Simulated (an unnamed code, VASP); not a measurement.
# Cross-check of HfO2 between VASP and the unnamed code, part 3 of 3

One calculation is typed for both programs; each brings its own data sets. How far apart do they land? The cell is taken from a series of runs on this material, whose earlier steps may have relaxed, scaled, displaced or heated it; both programs get it as it stands.

VASP 6.6.1 and the unnamed code.

So far: The structure; the unnamed code: zone-centre phonons, PBE, pair 1; VASP: zone-centre phonons, PBE, pair 1; Differences.

## 5. VASP: zone-centre phonons, PBE, pair 2

Level of this step: PBE; plane waves and PAW (Hf_pv, O) (VASP).

Second derivatives magnify differences that forces hide, and they need a tight electronic threshold.

INCAR reads:

```
SYSTEM = HfO2
PREC = Accurate
ENCUT = 600
EDIFF = 1E-08
NELM = 120
ISMEAR = 0
SIGMA = 0.01
LREAL = .FALSE.
ALGO = Normal
GGA = PE
NBANDS = 17
LASPH = .TRUE.
LORBIT = 11
LWAVE = .FALSE.
LCHARG = .FALSE.
ISIF = 2
IBRION = 8
GGA_COMPAT = .FALSE.
EFERMI = MIDGAP
NELMDL = -8
KPAR = 2
```

POSCAR reads:

```
HfO2
1.0
    3.1181450886      0.0000000000      0.0000000000
   -1.5590725443      2.8354125024      0.0000000000
    0.0000000000      0.0000000000     28.7000000000
Hf O
1 2
Direct
    0.3324998899      0.6649997799      0.3484320557
    0.6670833883      0.3341667768      0.3886979232
    0.6670833883      0.3341667768      0.3081661882
```

KPOINTS reads:

```
Automatic mesh
0
Gamma
12 12 1
0 0 0
```

Potentials, in the order of the species: Hf_pv and O (PBE family, release 64).

Command:

```sh
mpirun -np 2 vasp_std
```

Numbers of over 12 decimals in the logs are rounded to 6 here.

What it wrote:

```text
[... set-up lines as in an earlier step ...]
 entering main loop
       N       E                     dE             d eps       ncg     rms          rms(c)
DAV:   1     0.148850010978E+03    0.14885E+03   -0.10627E+04  1806   0.106E+03
DAV:   2    -0.117363321142E+02   -0.16059E+03   -0.15477E+03  2013   0.220E+02
DAV:   3    -0.334886046923E+02   -0.21752E+02   -0.21681E+02  1765   0.841E+01
DAV:   4    -0.338876369069E+02   -0.39903E+00   -0.39771E+00  2241   0.124E+01
[...]
DAV:  28    -0.280229827620E+02   -0.31584E-07    0.21063E-10  1461   0.577E-05    0.306E-05
DAV:  29    -0.280229827767E+02   -0.14677E-07    0.39300E-10  1118   0.384E-05    0.741E-06
DAV:  30    -0.280229827841E+02   -0.74119E-08    0.43930E-10  1076   0.236E-05
   1 F= -.28022983E+02 E0= -.28022983E+02  d E =0.000000E+00
 Linear response reoptimize wavefunctions to high precision
DAV:   1    -0.280229827875E+02   -0.33747E-08    0.45974E-10  1418   0.184E-05
DAV:   2    -0.280229827875E+02    0.16371E-10    0.46679E-10   947   0.295E-06
 Linear response DOF=           6
 Linear response progress:
[...]
RMM:  12    -0.361178134213E+00   -0.69242E-07   -0.53662E-08  2759   0.928E-05    0.729E-05
RMM:  13    -0.361178189835E+00   -0.55621E-07   -0.32064E-08  2741   0.746E-05    0.276E-05
RMM:  14    -0.361178193959E+00   -0.41246E-08   -0.93402E-09  2793   0.910E-05    0.122E-05
 first order change of Fermi-energy  -0.75470E+00
 force on displaced ion       2 direction 2 :   0.000  -0.488   0.913
 Linear response progress:
  Degree of freedom:   6/  6
       N       E                     dE             d eps       ncg     rms          rms(c)
RMM:   1    -0.405636752315E+00   -0.40564E+00    0.26474E-01  3098   0.369E+00
RMM:   2    -0.398184310536E+00    0.74524E-02   -0.84992E-03  2152   0.603E-01    0.545E-01
RMM:   3    -0.398724098067E+00   -0.53979E-03   -0.14088E-03  2300   0.216E-01    0.400E-01
RMM:   4    -0.400157232668E+00   -0.14331E-02   -0.17439E-03  2420   0.233E-01    0.947E-02
[...]
RMM:  25    -0.399558382200E+00    0.37643E-09   -0.12860E-07  2333   0.407E-05    0.157E-07
RMM:  26    -0.399558382120E+00    0.80419E-10   -0.12592E-07  2010   0.396E-05    0.139E-07
RMM:  27    -0.399558381875E+00    0.24482E-09   -0.12958E-07  1941   0.397E-05    0.465E-08
 first order change of Fermi-energy  -0.25256E+01
 force on displaced ion       2 direction 3 :   0.000   0.937 -19.663
 Linear response finished
```

From OUTCAR (step 5):

```text
  Total       -2.3927550     -4.6496396     -0.4148130      0.0000000      0.0000000      0.0000000
  in kB      -15.1082566    -29.3586047     -2.6191990      0.0000000      0.0000000      0.0000000
  external PRESSURE =     -15.6953534 kB  Pullay stress =       0.0000000 kB

 POSITION                                       TOTAL-FORCE (eV/Angst)
 -----------------------------------------------------------------------------------
     -0.00000      1.88555     10.00000        -0.000000     -0.026211      0.000000
      1.55907      0.94750     11.15563         0.000000      0.013105     -0.143856
      1.55907      0.94750      8.84437         0.000000      0.013105      0.143856
 -----------------------------------------------------------------------------------
    total drift:                                0.000001      0.000561     -0.000084

[... 1 part as in an earlier step ...]

[... 1 further part left out ...]
```

## 6. The unnamed code: zone-centre phonons, PBE, pair 2

The same cell, functional and mesh now go to the unnamed code, which takes its cutoff from its data sets.

The cell is taken from a series of runs on this material, whose earlier steps may have relaxed, scaled, displaced or heated it; both programs get it as it stands.

input.yaml reads:

```yaml
crystal:
  lattice:
    - [3.1181450886, 0.0, 0.0]
    - [-1.5590725443, 2.8354125024, 0.0]
    - [0.0, 0.0, 28.7]
  atoms:
    - { symbol: Hf, position: [0.3324998899, 0.6649997799, 0.3484320557] }
    - { symbol: O, position: [0.6670833884, 0.3341667768, 0.3886979232] }
    - { symbol: O, position: [0.6670833884, 0.3341667768, 0.3081661882] }
  periodic: [true, true, false]
kpoints:
  mp_grid: { grid: [12, 12, 1] }
hamiltonian:
  xc: pbe
  pseudopotentials: { kind: paw, paw: { folder: soft_1 } }
scf:
  occupations: { method: fixed }
output:
  eigenvalues: true
phonons:
  method: dfpt
```

Command:

```sh
dft run input.yaml --threads 4 --pin off --max-ram 16384MiB --backend cpu --events-out ev --progress --plain --runs-dir out
```

What it wrote:

```text
[...]
Crystal: 3 atoms, lattice volume = 253.743 Å³
Basis set: ecut = 420 eV, 4979 PW (Γ), exchange–correlation on 48×48×384 points (8 copies of the dense FFT grid, shifted against one another)
Bands: 23, of which v1, the nominal top of the filled ones, is band 19 counted from 1 (18 counted from 0)
Symmetry: 4 space group operations
[...]
k-point 2: bands = [... 15 lower, -10.6266, -10.0568, -9.9988, -7.9706, -4.6774, -2.8664, -2.3215, -1.7378]
  k-point 42: bands = [... 15 lower, -10.9971, -10.0761, -9.8635, -7.9665, -6.0645, -2.5932, -1.6217, -0.5270]
[...]
ASR residual: 1.082e-4 → 0.000e0 eV/Å²; symmetrization residual: 4.298e-6 eV/Å²
[...]
ASR residual per site (eV/Å²): 9.48e-5 1.08e-4 8.50e-5
  Γ frequencies (cm⁻¹): -253.99 -236.78 0.00 0.00 0.00 318.76 333.53 508.75 678.48
[...]
[key lines of the parts left out:]
SCF converged after 12 iterations
Free energy (F): -16860.105768 eV
Fermi energy:    -7.889119 eV
```

It took 68 s on 4 threads of Arm Neoverse V2, shared host; peak memory 1.2 GiB.

## 7. Differences

What differs besides the data sets and the points named for the pairs above, as far as they apply: the data sets hold 38 valence electrons in the unnamed code (on its PAW soft_1 files) and 22 in VASP. Total energies have different zeros and are not compared.

Compared:

```
                                              quantity  unnamed   VASP  difference
optical mode 1 (imaginary, printed as negative) (cm⁻¹)  -254.0  -260.3        +6.4
optical mode 2 (imaginary, printed as negative) (cm⁻¹)  -236.8  -242.4        +5.6
                                 optical mode 3 (cm⁻¹)   318.8   312.3     +2.08 %
                                 optical mode 4 (cm⁻¹)   333.5   327.8     +1.75 %
                                 optical mode 5 (cm⁻¹)   508.8   500.5     +1.66 %
                                 optical mode 6 (cm⁻¹)   678.5   676.5     +0.30 %
```

Modes are paired by rising frequency, not by their patterns, so a pair may set unlike modes beside each other; they are those without the splitting of longitudinal modes. Where the cell holds vacuum, a pressure given here is an average over it and none of the material.

## 8. Summary of results

```json
{
 "r.m.s. difference of the optical zone-centre modes, each program's sorted by frequency (zone-centre phonons, PBE, pair 1)": "6.6 cm⁻¹",
 "difference in optical mode 3 (zone-centre phonons, PBE, pair 1)": "+2.3 %",
 "r.m.s. difference of the optical zone-centre modes, each program's sorted by frequency (zone-centre phonons, PBE, pair 2)": "6.1 cm⁻¹",
 "difference in optical mode 3 (zone-centre phonons, PBE, pair 2)": "+2.1 %"
}
```

**Reading.** The r.m.s. difference of the optical zone-centre modes, each program's sorted by frequency is 6.6 cm⁻¹ (zone-centre phonons, PBE, pair 1). The data sets hold unlike numbers of valence electrons (38 in the unnamed code and 22 in VASP), so part of the differences may come from the potentials. Among the rows given in per cent, the largest difference of the zone-centre phonons, PBE, pair 1 pair is in optical mode 3, +2.3 %. Among the rows given in per cent, the largest difference of the zone-centre phonons, PBE, pair 2 pair is in optical mode 3, +2.1 %. How closely two codes agree says nothing of how well the functional describes the real material.

[Lines on the potential files, build, host, timing and source positions are cut from VASP's logs without a mark.]

[Logs are printed without paths, hosts, clocks, repeated set-up lines and the standing remarks that a program may print on its own settings, such as how far it seeks lower states.]

[Hosts, paths, dates, database ids (printed as entryN), source tags and the programs' standing remarks are cut or masked in the printed files.]

[VASP runs that did not converge can be left out without a line of their own.]
